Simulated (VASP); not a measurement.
# Vacuum and the quasiparticle gap of a sheet of InS

Wanted: the quasiparticle gap of a sheet of InS, and how far the repeats disturb it.

Calculated with VASP 6.6.1; PBE; plane waves and PAW (In_d, S), in the first sound run; inputs show where later runs differ.

## 1. Starting point

The cell holds 4 atoms: 2 In and 2 S. Its edges and angles: a = 3.789 Å, b = 3.789 Å, c = 13.000 Å, α = 90.0°, β = 90.0°, γ = 120.0°. Vacuum lies along c.

As a file:

```xyz
4
Lattice="3.7888 0.0000 0.0000 -1.8944 3.2812 0.0000 0.0000 0.0000 13.0000" Properties=species:S:1:pos:R:3
In    0.0000    2.1875    7.9200
In    0.0000    2.1875    5.0800
S     1.8944    1.0937    8.9272
S     1.8944    1.0937    4.0728
```

## 2. Relaxation

The atoms are relaxed first inside the given cell, which is kept (ISIF = 2), since band edges depend on the positions.

File INCAR:

```
SYSTEM = InS
PREC = Accurate
ENCUT = 400
EDIFF = 1E-06
NELM = 100
ISMEAR = 0
SIGMA = 0.05
LREAL = .FALSE.
ALGO = Normal
GGA = PE
NBANDS = 25
LWAVE = .FALSE.
LCHARG = .FALSE.
KPAR = 4
IBRION = 2
NSW = 60
ISIF = 2
EDIFFG = -0.01
```

File POSCAR:

```
InS
1.0
    3.7888400000      0.0000000000      0.0000000000
   -1.8944200000      3.2812316909      0.0000000000
    0.0000000000      0.0000000000     13.0000000000
In S
2 2
Direct
    0.3333333333      0.6666666667      0.6092307692
    0.3333333333      0.6666666667      0.3907692308
    0.6666666667      0.3333333333      0.6867046153
    0.6666666667      0.3333333333      0.3132953847
```

File KPOINTS:

```
Automatic mesh
0
Gamma
6 6 1
0 0 0
```

The projector-augmented-wave data sets are In_d and S (PBE family, release 64).

Launch:

```
$ mpirun -np 8 vasp_std
```

What it wrote:

```text
[banner, memory and clock lines left out]
running    8 mpi-ranks, on    1 nodes
 distrk:  each k-point on    2 cores,    4 groups
 distr:  one band on    1 cores,    2 groups

 POSCAR found type information on POSCAR InS
 POSCAR found :  2 types and       4 ions
|                                                                             |
|           W    W    AA    RRRRR   N    N  II  N    N   GGGG   !!!           |
|           W    W   A  A   R    R  NN   N  II  NN   N  G    G  !!!           |
|           W    W  A    A  R    R  N N  N  II  N N  N  G       !!!           |
|           W WW W  AAAAAA  RRRRR   N  N N  II  N  N N  G  GGG   !            |
|           WW  WW  A    A  R   R   N   NN  II  N   NN  G    G                |
|           W    W  A    A  R    R  N    N  II  N    N   GGGG   !!!           |
|                                                                             |
|     For optimal performance we recommend to set                             |
|       NCORE = 2 up to number-of-cores-per-socket                            |
|     NCORE specifies how many cores store one orbital (NPAR=cpu/NCORE).      |
|     This setting can greatly improve the performance of VASP for DFT.       |
|     The default, NCORE=1 might be grossly inefficient on modern             |
|     multi-core architectures or massively parallel machines. Do your        |
|     Unfortunately you need to use the default for GW and RPA                |
|     calculations (for HF NCORE is supported but not extensively tested      |
|     yet).                                                                   |
|                                                                             |

 LDA part: xc-table for (Slater+PW92), standard interpolation
|                                                                             |
|           W    W    AA    RRRRR   N    N  II  N    N   GGGG   !!!           |
|           W    W   A  A   R    R  NN   N  II  NN   N  G    G  !!!           |
|           W    W  A    A  R    R  N N  N  II  N N  N  G       !!!           |
|           W WW W  AAAAAA  RRRRR   N  N N  II  N  N N  G  GGG   !            |
|           WW  WW  A    A  R   R   N   NN  II  N   NN  G    G                |
|           W    W  A    A  R    R  N    N  II  N    N   GGGG   !!!           |
|                                                                             |
|     The number of bands has been changed from the values supplied in        |
|     The orbitals not found in the WAVECAR file will be initialized with     |
|     random numbers, which is usually adequate. For correlated               |
|     calculations, however, you should redo the groundstate calculation.     |
|     I found NBANDS = 25. Now, NBANDS = 26.                                  |
|                                                                             |

 POSCAR, INCAR and KPOINTS ok, starting setup
 FFT: planning ... GRIDC
 FFT: planning ... GRID_SOFT
 FFT: planning ... GRID
 WAVECAR not read
 entering main loop
       N       E                     dE             d eps       ncg     rms          rms(c)
DAV:   1     0.316913967474E+03    0.31691E+03   -0.15386E+04   364   0.122E+03
DAV:   2     0.228384807100E+02   -0.29408E+03   -0.28620E+03   390   0.328E+02
DAV:   3    -0.140897810000E+02   -0.36928E+02   -0.36675E+02   460   0.140E+02
DAV:   4    -0.156981457993E+02   -0.16084E+01   -0.16039E+01   468   0.335E+01
DAV:   5    -0.157697043061E+02   -0.71559E-01   -0.71544E-01   552   0.625E+00    0.118E+01
DAV:   6    -0.149623219543E+02    0.80738E+00   -0.16102E+00   514   0.195E+01    0.720E+00
DAV:   7    -0.149391388765E+02    0.23183E-01   -0.98146E-01   546   0.757E+00    0.185E+00
DAV:   8    -0.149248719006E+02    0.14267E-01   -0.13650E-01   564   0.452E+00    0.197E+00
DAV:   9    -0.149260524390E+02   -0.11805E-02   -0.10807E-02   422   0.606E-01    0.122E+00
DAV:  10    -0.149263478327E+02   -0.29539E-03   -0.19268E-03   520   0.620E-01    0.696E-01
DAV:  11    -0.149262446063E+02    0.10323E-03   -0.13465E-03   502   0.352E-01    0.160E-01
DAV:  12    -0.149262599766E+02   -0.15370E-04   -0.15982E-04   446   0.726E-02    0.108E-01
DAV:  13    -0.149263248123E+02   -0.64836E-04   -0.20952E-04   534   0.136E-01    0.858E-02
DAV:  14    -0.149263279812E+02   -0.31689E-05   -0.31460E-05   444   0.328E-02    0.867E-02
DAV:  15    -0.149263283704E+02   -0.38921E-06   -0.10150E-06   294   0.750E-03
   1 F= -.14926328E+02 E0= -.14926328E+02  d E =-.149263E+02
 curvature:   0.00 expect dE= 0.000E+00 dE for cont linesearch  0.000E+00
 trial: gam= 0.00000 g(F)=  0.689E+00 g(S)=  0.000E+00 ort = 0.000E+00 (trialstep = 0.100E+01)
 search vector abs. value=  0.689E+00
 bond charge predicted
       N       E                     dE             d eps       ncg     rms          rms(c)
DAV:   1    -0.150421246163E+02   -0.11580E+00   -0.11323E+02   506   0.685E+01    0.331E+00
DAV:   2    -0.152902654796E+02   -0.24814E+00   -0.28362E+00   478   0.119E+01    0.180E+00
DAV:   3    -0.152888706775E+02    0.13948E-02   -0.61782E-02   516   0.192E+00    0.139E+00
DAV:   4    -0.152864758617E+02    0.23948E-02   -0.83859E-03   488   0.448E-01    0.785E-01
DAV:   5    -0.152862466973E+02    0.22916E-03   -0.38671E-03   456   0.321E-01    0.199E-01
DAV:   6    -0.152862877440E+02   -0.41047E-04   -0.79376E-04   392   0.158E-01    0.184E-01
DAV:   7    -0.152862948941E+02   -0.71501E-05   -0.46229E-05   508   0.428E-02    0.149E-01
DAV:   8    -0.152863158285E+02   -0.20934E-04   -0.95884E-06   378   0.141E-02    0.109E-01
DAV:   9    -0.152863950259E+02   -0.79197E-04   -0.44186E-05   394   0.347E-02    0.189E-02
DAV:  10    -0.152864023093E+02   -0.72833E-05   -0.56259E-06   396   0.126E-02    0.108E-02
DAV:  11    -0.152864225830E+02   -0.20274E-04   -0.20025E-06   298   0.537E-03    0.504E-03
DAV:  12    -0.152864380723E+02   -0.15489E-04   -0.43827E-06   312   0.637E-03    0.726E-03
DAV:  13    -0.152864385651E+02   -0.49282E-06   -0.91046E-08   294   0.227E-03
   2 F= -.15286439E+02 E0= -.15286439E+02  d E =-.360110E+00
[...]
3 F= -.15286453E+02 E0= -.15286453E+02  d E =-.360125E+00
[...]
4 F= -.15333084E+02 E0= -.15333084E+02  d E =-.466309E-01
[...]
5 F= -.15393627E+02 E0= -.15393627E+02  d E =-.107173E+00
 curvature:  -2.00 expect dE=-0.159E-02 dE for cont linesearch -0.158E-02
 ZBRENT: extrapolating
 opt :   4.2643  next Energy=   -15.395538 (dE=-0.109E+00)
 bond charge predicted
       N       E                     dE             d eps       ncg     rms          rms(c)
DAV:   1    -0.153864646778E+02    0.71620E-02   -0.18211E+00   370   0.716E+00    0.631E-01
DAV:   2    -0.153959910688E+02   -0.95264E-02   -0.10339E-01   518   0.250E+00    0.208E-01
DAV:   3    -0.153958386751E+02    0.15239E-03   -0.17078E-03   496   0.297E-01    0.189E-01
DAV:   4    -0.153957841454E+02    0.54530E-04   -0.27997E-04   548   0.123E-01    0.109E-01
DAV:   5    -0.153957717448E+02    0.12401E-04   -0.54863E-05   538   0.630E-02    0.426E-02
DAV:   6    -0.153957704046E+02    0.13402E-05   -0.97019E-06   382   0.177E-02    0.258E-02
DAV:   7    -0.153957710136E+02   -0.60903E-06   -0.26174E-06   316   0.163E-02
   6 F= -.15395771E+02 E0= -.15395771E+02  d E =-.109318E+00
 curvature:  -2.41 expect dE=-0.364E-04 dE for cont linesearch -0.356E-04
 trial: gam=-0.01628 g(F)=  0.151E-04 g(S)=  0.000E+00 ort = 0.928E-03 (trialstep = 0.165E+01)
 search vector abs. value=  0.344E-06
 reached required accuracy - stopping structural energy minimisation
```

It took 38 s on 8 MPI ranks of Intel Xeon Platinum 8488C (Sapphire Rapids), shared host; peak memory 1.7 GiB.

The logs omit lines about the potential files and the build; timing stands in the text.

OUTCAR, selected parts (step 2):

```text
ion  position               nearest neighbor table
   1  0.333  0.667  0.609-   3 2.41   3 2.41   3 2.41   2 2.84
   2  0.333  0.667  0.391-   4 2.41   4 2.41   4 2.41   1 2.84
   3  0.667  0.333  0.687-   1 2.41   1 2.41   1 2.41
   4  0.667  0.333  0.313-   2 2.41   2 2.41   2 2.41

  LATTYP: Found a hexagonal cell.
 ALAT       =     3.7888400000
 C/A-ratio  =     3.4311293166

 Subroutine GETGRP returns: Found 12 space group operations
 (whereof 12 operations were pure point group operations)

The static configuration has the point symmetry D_3h.

 Found      7 irreducible k-points:

   k-points           NKPTS =      7   k-points in BZ     NKDIM =      7   number of bands    NBANDS=     26

   dimension x,y,z NGX =    28 NGY =   28 NGZ =   90
   dimension x,y,z NGXF=    56 NGYF=   56 NGZF=  180

   ENCUT  =  400.0 eV  29.40 Ry    5.42 a.u.   6.18  6.18 21.20*2*pi/ulx,y,z

   NELECT =      38.0000    total number of electrons

 k-points in reciprocal lattice and weights: Automatic mesh
   0.00000000  0.00000000  0.00000000       0.028
   0.16666667  0.00000000  0.00000000       0.167
   0.33333333  0.00000000  0.00000000       0.167
   0.50000000  0.00000000  0.00000000       0.083
   0.16666667  0.16666667  0.00000000       0.167
   0.33333333  0.16666667  0.00000000       0.333
   0.33333333  0.33333333  0.00000000       0.056

 average (electrostatic) potential at core
       1-100.0641       2-100.0641       3 -90.2533       4 -90.2533

 E-fermi :   0.3529

 k-point     1 :       0.0000    0.0000    0.0000
  band No.  band energies     occupation
    ...
     15      -0.2573      2.00000
     16      -0.2573      2.00000
     17      -0.2037      2.00000
     18      -0.2037      2.00000
     19       0.0018      2.00000
     20       2.3455      0.00000
     21       3.8701      0.00000
     22       6.0164      0.00000
     23       6.2508      0.00000
     24       6.2508      0.00000
    ...

 k-point     2 :       0.1667    0.0000    0.0000
  band No.  band energies     occupation
    ...
     15      -1.4284      2.00000
     16      -1.2523      2.00000
     17      -0.5558      2.00000
     18      -0.4735      2.00000
     19       0.1021      2.00000
     20       3.1235      0.00000
     21       4.4959      0.00000
     22       5.2929      0.00000
     23       6.1344      0.00000
     24       6.3579      0.00000
    ...

 k-point     3 :       0.3333    0.0000    0.0000
  band No.  band energies     occupation
    ...
     15      -2.5456      2.00000
     16      -1.6405      2.00000
     17      -1.0743      2.00000
     18      -0.9446      2.00000
     19      -0.0691      2.00000
     20       3.0452      0.00000
     21       3.3471      0.00000
     22       5.0050      0.00000
     23       5.5891      0.00000
     24       6.2914      0.00000
    ...

  Total        2.2117654      2.2117654      0.0103949      0.0000000     -0.0000000      0.0000000
  in kB       21.9261881     21.9261881      0.1030490      0.0000000     -0.0000000      0.0000000
  external PRESSURE =      14.6518084 kB  Pullay stress =       0.0000000 kB

  energy-cutoff  :      400.00
  volume of cell :      161.62
      direct lattice vectors                 reciprocal lattice vectors
     3.788840000  0.000000000  0.000000000     0.263933024  0.152381803  0.000000000
    -1.894420000  3.281231691  0.000000000     0.000000000  0.304763605  0.000000000
     0.000000000  0.000000000 13.000000000     0.000000000  0.000000000  0.076923077

 POSITION                                       TOTAL-FORCE (eV/Angst)
 -----------------------------------------------------------------------------------
     -0.00000      2.18749      7.90757        -0.000000      0.000000      0.007721
     -0.00000      2.18749      5.09243        -0.000000     -0.000000     -0.007721
      1.89442      1.09374      9.15842         0.000000      0.000000      0.009835
      1.89442      1.09374      3.84158         0.000000     -0.000000     -0.009835
 -----------------------------------------------------------------------------------
    total drift:                               -0.000001      0.000001     -0.000000

  FREE ENERGIE OF THE ION-ELECTRON SYSTEM (eV)
  ---------------------------------------------------
  free  energy   TOTEN  =       -15.3957710136 eV

  energy  without entropy=      -15.3957710136  energy(sigma->0) =      -15.39577101

 reached required accuracy - stopping structural energy minimisation

[... 3 further parts left out ...]
```

CONTCAR:

```
InS
   1.00000000000000
     3.7888400000000000    0.0000000000000000    0.0000000000000000
    -1.8944200000000000    3.2812316908999999    0.0000000000000000
     0.0000000000000000    0.0000000000000000   13.0000000000000000
  In              S
     2     2
Direct
     0.3333333332999970    0.6666666667000030    0.6082746673483463
     0.3333333332999970    0.6666666667000030    0.3917253326516538
     0.6666666667000030    0.3333333332999970    0.7044935504535146
     0.6666666667000030    0.3333333332999970    0.2955064495464854
```

The run keeps the 12 symmetry operations of its start, so it cannot find a distortion of lower symmetry.

Relaxation path:

| step | energy less that of the first step (eV) | largest force (eV/Å) |
| --- | --- | --- |
| 1 | 0.0000 | 1.8967 |
| 2 | -0.3601 | 0.5346 |
| 3 | -0.3601 | 0.5325 |
| 4 | -0.4068 | 0.4010 |
| 5 | -0.4673 | 0.0756 |
| 6 | -0.4694 | 0.0098 |

The atoms that moved most (Å):

| atom | dx | dy | dz | length |
| --- | --- | --- | --- | --- |
| S3 | 0.000 | 0.000 | 0.231 | 0.231 |
| S4 | 0.000 | 0.000 | -0.231 | 0.231 |
| In1 | 0.000 | 0.000 | -0.012 | 0.012 |
| In2 | 0.000 | 0.000 | 0.012 | 0.012 |

The relaxed structure:

```xyz
4
Lattice="3.7888 0.0000 0.0000 -1.8944 3.2812 0.0000 0.0000 0.0000 13.0000" Properties=species:S:1:pos:R:3
In    0.0000    2.1875    7.9076
In    0.0000    2.1875    5.0924
S     1.8944    1.0937    9.1584
S     1.8944    1.0937    3.8416
```

This step gave:

```
free energy (TOTEN) : -15.40 eV
Fermi energy        : 0.3529 eV
```

At PBE, with these data sets, the largest force is down to 0.0098 eV/Å. The lattice constant was typed and isn't relaxed: the sheet is compressed, by 2.9 N/m.

(Part 1 of 5 ends here.)

[Lines on the potential files, build, host, timing and source positions are cut from VASP's logs without a mark.]

[Logs are printed without paths, hosts, clocks, repeated set-up lines and the standing remarks that a program may print on its own settings, such as how far it seeks lower states.]

[Hosts, paths, dates, database ids (printed as entryN), source tags and the programs' standing remarks are cut or masked in the printed files.]

[Pressures printed for these runs are not shown converged in the cutoff: they can be off by several GPa and have the wrong sign.]

[In band tables of VASP the shares of atoms and orbitals are scaled to a sum of 1 inside the atoms' spheres.]
